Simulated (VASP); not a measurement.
# YSi2 (P6/mmm) in VASP: notebook

The runs below take YSi2 through single point, with r2SCAN.

All numbers are computed with VASP 6.6.1; they aren't measurements. Logs are shortened: lines on timing, memory, paths and dates and some standing lists are left out, and cuts for length are marked.

**1. The cell of the first run**

Symmetry: P6/mmm, No. 191, hexagonal system. The conventional cell has a = 3.828 Å, b = 3.828 Å, c = 4.145 Å, α = 90.00°, β = 90.00°, γ = 120.00°. Within 4.2 Å of Y (site symmetry 6/mmm) lie 12 Si at 3.03 Å and 8 Y at 3.83 to 4.14 Å. Within 2.9 Å of Si (site symmetry -6m2) lie 3 Si at 2.21 Å.

**2. Single point, r2SCAN**

POSCAR reads:

```
YSi2
1.0
    3.8278486747      0.0000000000      0.0000000000
   -1.9139243374      3.3150141941      0.0000000000
    0.0000000000      0.0000000000      4.1446493288
Y Si
1 2
Direct
    0.0000000000      0.0000000000      0.0000000000
    0.3333333333      0.6666666667      0.5000000000
    0.6666666667      0.3333333333      0.5000000000
```

INCAR.step1 reads:

```
PREC = Accurate ; ENCUT = 550
ISMEAR = 0 ; SIGMA = 0.05
LREAL = F ; LASPH = T
NELM = 120 ; NBANDS = 16
GGA = PE ; ALGO = Normal
EDIFF = 1E-5 ; LWAVE = T
LCHARG = F ; GGA_COMPAT = F
```

INCAR.step2 reads:

```
PREC = Accurate ; ENCUT = 550
EDIFF = 1E-6 ; ISMEAR = 0
SIGMA = 0.05 ; LREAL = F
LASPH = T ; NELM = 120
ALGO = Normal ; ISIF = 2
LWAVE = F ; LCHARG = F
METAGGA = R2SCAN ; LMIXTAU = T
NBANDS = 16 ; ISTART = 1
GGA_COMPAT = F
```

KPOINTS reads:

```
Automatic mesh
0
Gamma
  10 10 8
```

Potentials or basis: VASP PAW PBE potentials, release 64 (Y_sv, Si).

Launch:

```bash
> cat potpaw_PBE.64/Y_sv/POTCAR potpaw_PBE.64/Si/POTCAR > POTCAR
> cp INCAR.step1 INCAR
> mpirun -np 1 vasp_std > vasp.out
> cp INCAR.step2 INCAR
> mpirun -np 1 vasp_std > vasp.out
```

OUTCAR:

```text
PREC = Accurate
   ENCUT = 550
   EDIFF = 1E-6
   ISMEAR = 0
   LREAL = F
   LASPH = T
   NELM = 120
   ISIF = 2
   METAGGA = R2SCAN
   ISTART = 1

 ion  position               nearest neighbor table
   1  0.000  0.000  0.000-   2 3.03   3 3.03   2 3.03   3 3.03   2 3.03   2 3.03   3 3.03   3 3.03
                             3 3.03   3 3.03   2 3.03   2 3.03
   2  0.333  0.667  0.500-   3 2.21   3 2.21   3 2.21   1 3.03   1 3.03   1 3.03   1 3.03   1 3.03
                             1 3.03
   3  0.667  0.333  0.500-   2 2.21   2 2.21   2 2.21   1 3.03   1 3.03   1 3.03   1 3.03   1 3.03
                             1 3.03

  LATTYP: Found a hexagonal cell.
 ALAT       =     3.8278486747
 C/A-ratio  =     1.0827620632

  Lattice vectors:

 A1 = (   3.8278486747,   0.0000000000,   0.0000000000)
 A2 = (  -1.9139243374,   3.3150141941,   0.0000000000)
 A3 = (   0.0000000000,   0.0000000000,   4.1446493288)

Analysis of symmetry for initial positions (statically):
=====================================================================
 Subroutine PRICEL returns:
 Original cell was already a primitive cell.

 Routine SETGRP: Setting up the symmetry group for a
 hexagonal supercell.

 Subroutine GETGRP returns: Found 24 space group operations
 (whereof 24 operations were pure point group operations)
 out of a pool of 24 trial point group operations.

The static configuration has the point symmetry D_6h.

Analysis of symmetry for dynamics (positions and initial velocities):
=====================================================================
 Subroutine PRICEL returns:
 Original cell was already a primitive cell.

 Routine SETGRP: Setting up the symmetry group for a
 hexagonal supercell.

 Subroutine GETGRP returns: Found 24 space group operations
 (whereof 24 operations were pure point group operations)
 out of a pool of 24 trial point group operations.

The dynamic configuration has the point symmetry D_6h.

 Subroutine INISYM returns: Found 24 space group operations
 (whereof 24 operations are pure point group operations),
 and found     1 'primitive' translations

----------------------------------------------------------------------------------------

                                     Primitive cell

  volume of cell :      52.5930

  direct lattice vectors                    reciprocal lattice vectors
     3.827848675  0.000000000  0.000000000     0.261243347  0.150828917  0.000000000
    -1.913924337  3.315014194  0.000000000     0.000000000  0.301657834  0.000000000
     0.000000000  0.000000000  4.144649329     0.000000000  0.000000000  0.241274936

  length of vectors
     3.827848675  3.827848675  4.144649329     0.301657834  0.301657834  0.241274936

  position of ions in fractional coordinates (direct lattice)
     0.000000000  0.000000000  0.000000000
     0.333333333  0.666666667  0.500000000
     0.666666667  0.333333333  0.500000000

  ion indices of the primitive-cell ions
   primitive index   ion index
                 1           1
                 2           2
                 3           3

----------------------------------------------------------------------------------------

 KPOINTS: Automatic mesh

Automatic generation of k-mesh.
 Grid dimensions read from file:
 generate k-points for:   10   10    8

 Generating k-lattice:

  Cartesian coordinates                     Fractional coordinates (reciprocal lattice)
     0.026124335  0.015082892  0.000000000     0.100000000  0.000000000  0.000000000
     0.000000000  0.030165783  0.000000000     0.000000000  0.100000000  0.000000000
     0.000000000  0.000000000  0.030159367     0.000000000  0.000000000  0.125000000

  Length of vectors
     0.030165783  0.030165783  0.030159367

  Shift w.r.t. Gamma in fractional coordinates (k-lattice)
     0.000000000  0.000000000  0.000000000

 Subroutine IBZKPT returns following result:
 ===========================================

 Found     70 irreducible k-points:

 Following reciprocal coordinates:
            Coordinates               Weight
  0.000000  0.000000  0.000000      1.000000
  0.100000 -0.000000  0.000000      6.000000
  0.200000 -0.000000  0.000000      6.000000
  0.300000 -0.000000  0.000000      6.000000
  0.400000 -0.000000  0.000000      6.000000
  0.500000  0.000000  0.000000      3.000000
[... 16 lines left out ...]
  0.300000  0.100000  0.125000     24.000000
  0.400000  0.100000  0.125000     24.000000
 [... further k-points ...]
   k-points           NKPTS =     70   k-points in BZ     NKDIM =     70   number of bands    NBANDS=     16
   number of dos      NEDOS =    301   number of ions     NIONS =      3
   total plane-waves  NPLWV =  28800
   dimension x,y,z NGX =    30 NGY =   30 NGZ =   32
   dimension x,y,z NGXF=    60 NGYF=   60 NGZF=   64
   ions per type =               1   2
   NGX,Y,Z   is equivalent  to a cutoff of  13.03, 13.03, 12.84 a.u.
   NGXF,Y,Z  is equivalent  to a cutoff of  26.06, 26.06, 25.67 a.u.
 SYSTEM =  unknown system
   PREC   = accura    normal or accurate (medium, high low for compatibility)
   ISTART =      1    job   : 0-new  1-cont  2-samecut
   ICHARG =      0    charge: 1-file 2-atom 10-const
   ISPIN  =      1    spin polarized calculation?
   LNONCOLLINEAR =      F non collinear calculations
   LSORBIT =      F    spin-orbit coupling
   LASPH  =      T    aspherical Exc in radial PAW
   ENCUT  =  550.0 eV  40.42 Ry    6.36 a.u.   7.32  7.32  7.93*2*pi/ulx,y,z
   NELM   =    120;   NELMIN=  2; NELMDL=  0     # of ELM steps
   EDIFF  = 0.1E-05   stopping-criterion for ELM
   LREAL  =      F    real-space projection
   EDIFFG = 0.1E-04   stopping-criterion for IOM
   NSW    =      0    number of steps for IOM
   IBRION =     -1    ionic relax: 0-MD 1-quasi-New 2-CG
   NFREE  =      0    steps in history (QN), initial steepest desc. (CG)
   ISIF   =      2    stress and relaxation
   ISYM   =      2    0-nonsym 1-usesym 2-fastsym
   POTIM  = 0.5000    time-step for ionic-motion
   TEBEG  =    0.0;   TEEND  =   0.0 temperature during run
   PSTRESS=    0.0 pullay stress
   NELECT =      19.0000    total number of electrons
   NUPDOWN=      -1.0000    fix difference up-down
   EMIN   =  10.00;   EMAX   =-10.00  energy-range for DOS
   EFERMI =   0.00;   METHOD = LEGACY
   ISMEAR =     0;   SIGMA  =   0.05  broadening in eV -4-tet -1-fermi 0-gaus
   EFERMI_NEDOS =   21; number of points for ismear=-14 and -15
   IALGO  =     38    algorithm
   IMIX   =      4    mixing-type and parameters
     AMIX     =   0.40;   BMIX     =  1.00
     AMIX_MAG =   1.60;   BMIX_MAG =  1.00
  volume/ion in A,a.u.               =      17.53       118.31
  Fermi-wavevector in a.u.,A,eV,Ry     =   1.165959  2.203344 18.496590  1.359461
  Thomas-Fermi vector in A             =   2.302479
   LORBIT       =      0    0 simple, 1 ext, 2 COOP (PROOUT), +10 PAW based schemes
   METAGGA = R2SCAN    functional components
   LHFCALC =     F    Hartree Fock is set to
   AEXX    =    0.0000 exact exchange contribution
   IVDW    =     0    specifies the selected vdW correction
   LEPSILON=     F    determine dielectric tensor
   LRPA    =     F    only Hartree local field effects (RPA)
 non-spin polarized calculation
 Gauss-broadening in eV      SIGMA  =   0.05
  energy-cutoff  :      550.00
  volume of cell :       52.59
 maximum number of plane-waves:      1572
 NGX is ok and might be reduce to    30
   NGX = 15   NGY = 15   NGZ = 15

 number of electron      19.0000000 magnetization

 Free energy of the ion-electron system (eV)
  ---------------------------------------------------
  ext. energy  EPLUGINS =         0.00000000
  ---------------------------------------------------
  free energy    TOTEN  =       -39.17838495 eV

  energy without entropy =      -39.17500842  energy(sigma->0) =      -39.17669669

 E-fermi :   8.0923     XC(G=0): -11.5219

 val. band max:        8.0851463532   @ k =   0.3000   0.1000   0.0000
 cond. band min:       8.1136073654   @ k =   0.3000   0.1000   0.3750
 fundamental gap:      0.0284610123
 Fermi energy:         8.0923457806

 k-point     1 :       0.0000    0.0000    0.0000
  band No.  band energies     occupation
      1     -36.1055      2.00000
      2     -15.5583      2.00000
      3     -15.3930      2.00000
      4     -15.3930      2.00000
      5      -5.6672      2.00000
      6       4.4577      2.00000
[... 8 lines left out ...]
     15      11.7038      0.00000
     16      11.7038      0.00000

 k-point     2 :       0.1000   -0.0000    0.0000
  band No.  band energies     occupation
      1     -36.1033      2.00000
      2     -15.5528      2.00000
      3     -15.4242      2.00000
      4     -15.3995      2.00000
      5      -5.5174      2.00000
      6       3.6594      2.00000
[... 8 lines left out ...]
     15      11.6802      0.00000
     16      12.0038      0.00000

 k-point     3 :       0.2000   -0.0000    0.0000
  band No.  band energies     occupation
      1     -36.0976      2.00000
      2     -15.5386      2.00000
      3     -15.5045      2.00000
      4     -15.4166      2.00000
      5      -5.0794      2.00000
      6       2.1703      2.00000
[... 8 lines left out ...]
     15      11.6810      0.00000
     16      12.8579      0.00000

 k-point     4 :       0.3000   -0.0000    0.0000
  band No.  band energies     occupation
      1     -36.0905      2.00000
      2     -15.6009      2.00000
      3     -15.5209      2.00000
      4     -15.4377      2.00000
      5      -4.3839      2.00000
      6       0.6294      2.00000
[... 8 lines left out ...]
     15      13.5897      0.00000
     16      13.8932      0.00000
[... 324 lines left out ...]
 k-point    22 :       0.2000    0.1000    0.1250
  band No.  band energies     occupation
      1     -36.0923      2.00000
      2     -15.5618      2.00000
      3     -15.5439      2.00000
      4     -15.4362      2.00000
      5      -4.5774      2.00000
      6       1.3421      2.00000
[... 8 lines left out ...]
     15      12.4975      0.00000
     16      13.1943      0.00000

 k-point    23 :       0.3000    0.1000    0.1250
  band No.  band energies     occupation
      1     -36.0859      2.00000
      2     -15.6358      2.00000
      3     -15.5307      2.00000
      4     -15.4608      2.00000
      5      -3.8140      2.00000
      6      -0.0596      2.00000
[... 8 lines left out ...]
     15      12.9342      0.00000
     16      14.6255      0.00000

 k-point    24 :       0.4000    0.1000    0.1250
  band No.  band energies     occupation
      1     -36.0819      2.00000
      2     -15.6834      2.00000
      3     -15.5197      2.00000
      4     -15.4760      2.00000
      5      -2.9457      2.00000
      6      -1.2643      2.00000
[... 8 lines left out ...]
     15      12.9618      0.00000
     16      15.0312      0.00000

 [... further k-points ...]

------------------------ aborting loop because EDIFF is reached ----------------------------------------

  FORCE on cell =-STRESS in cart. coord.  units (eV):
  Direction    XX          YY          ZZ          XY          YZ          ZX
  --------------------------------------------------------------------------------------
  -------------------------------------------------------------------------------------
  Total        5.7005216      5.7005216      0.4649859     -0.0000000      0.0000000      0.0000000
  in kB      173.6589744    173.6589744     14.1651914     -0.0000000      0.0000000      0.0000000
  external PRESSURE =     120.4943801 kB  Pullay stress =       0.0000000 kB

 VOLUME and BASIS-vectors are now :
 -----------------------------------------------------------------------------
  energy-cutoff  :      550.00
  volume of cell :       52.59
      direct lattice vectors                 reciprocal lattice vectors
     3.827848675  0.000000000  0.000000000     0.261243347  0.150828917  0.000000000
    -1.913924337  3.315014194  0.000000000     0.000000000  0.301657834  0.000000000
     0.000000000  0.000000000  4.144649329     0.000000000  0.000000000  0.241274936

 POSITION                                       TOTAL-FORCE (eV/Angst)
 -----------------------------------------------------------------------------------
      0.00000      0.00000      0.00000         0.000000      0.000000     -0.000000
     -0.00000      2.21001      2.07232        -0.000000     -0.000000     -0.000000
      1.91392      1.10500      2.07232         0.000000     -0.000000      0.000000
 -----------------------------------------------------------------------------------
    total drift:                                0.000000     -0.000000      0.000000

  FREE ENERGIE OF THE ION-ELECTRON SYSTEM (eV)
  ---------------------------------------------------
  free  energy   TOTEN  =       -39.1783849507 eV

  energy  without entropy=      -39.1750084242  energy(sigma->0) =      -39.17669669
```

Run time: 4.3 min. Hardware: 1 thread of Intel Xeon (Emerald Rapids), shared host; peak memory 0.23 GiB.

What came out:

| Property | Result |
| --- | --- |
| Free energy | -39.1784 eV |
| Pressure | 12.0 GPa |
| Band gap on the k mesh | zero (an odd number of electrons rules out a gap without spin polarisation) |

Caveat: the stress differs along the axes, from 1 to 17 GPa; the PAW data sets were made with another functional, which shifts forces and pressure a little; an odd number of electrons without spin polarisation forces a metal; a magnetic or distorted state may lie lower.

**3. Single point, r2SCAN**

POSCAR is that of step 2.

INCAR.step1 reads:

```
SYSTEM = YSi2
PREC = Accurate
ENCUT = 550
ISMEAR = 0
SIGMA = 0.05
LREAL = .FALSE.
LASPH = .TRUE.
NELM = 120
NBANDS = 16
GGA = PE
ALGO = Normal
EDIFF = 1E-5
LWAVE = .TRUE.
LCHARG = .FALSE.
GGA_COMPAT = .FALSE.
```

INCAR.step2 reads:

```
SYSTEM = YSi2
PREC = Accurate
ENCUT = 550
EDIFF = 1E-6
ISMEAR = 0
SIGMA = 0.05
LREAL = .FALSE.
LASPH = .TRUE.
NELM = 120
ALGO = Normal
ISIF = 2
LWAVE = .FALSE.
LCHARG = .FALSE.
METAGGA = R2SCAN
LMIXTAU = .TRUE.
NBANDS = 16
ISTART = 1
GGA_COMPAT = .FALSE.
```

KPOINTS reads:

```
regular mesh
0
G
  10 10 8
  0 0 0
```

Potentials or basis: VASP PAW PBE potentials, release 64 (Y_sv, Si).

Launch:

```bash
> cat potpaw_PBE.64/Y_sv/POTCAR potpaw_PBE.64/Si/POTCAR > POTCAR
> cp INCAR.step1 INCAR
> mpirun -np 1 vasp_std > vasp.out
> cp INCAR.step2 INCAR
> mpirun -np 1 vasp_std > vasp.out
```

It took 3.9 min on 1 thread of Intel Xeon (Emerald Rapids), shared host; peak memory 0.23 GiB.

Results (log left out):

```yaml
Free_energy: -39.1784 eV
Pressure: 12.0 GPa
Band_gap_on_the_k_mesh: zero (an odd number of electrons rules out a gap without spin polarisation)
```

Stress tensor (GPa, compression positive):
```
17.37  0.00  0.00
 0.00 17.37  0.00
 0.00  0.00  1.42
```

Levels at points of the mesh, in eV from the Fermi level:
```tsv
k point	band 6	band 7	band 8	band 9	band 10	band 11	band 12	band 13
(0.00, 0.00, 0.00)	-3.63	-3.63	-3.60	-2.06	0.25	1.16	1.16	2.78
(0.50, 0.00, 0.00)	-9.79	-4.53	-3.66	-2.81	0.16	1.36	2.48	2.90
(0.00, 0.00, 0.50)	-6.97	-2.92	-2.92	-0.96	-0.96	0.77	0.77	1.41
(0.50, 0.00, 0.50)	-8.85	-5.17	-3.81	-3.71	-0.38	2.96	4.47	4.53
```

Caveat: the stress differs along the axes, from 1 to 17 GPa; the PAW data sets were made with another functional, which shifts forces and pressure a little; an odd number of electrons without spin polarisation forces a metal; a magnetic or distorted state may lie lower.

The gap in the log of VASP goes by the Fermi energy; the results here count the filled bands.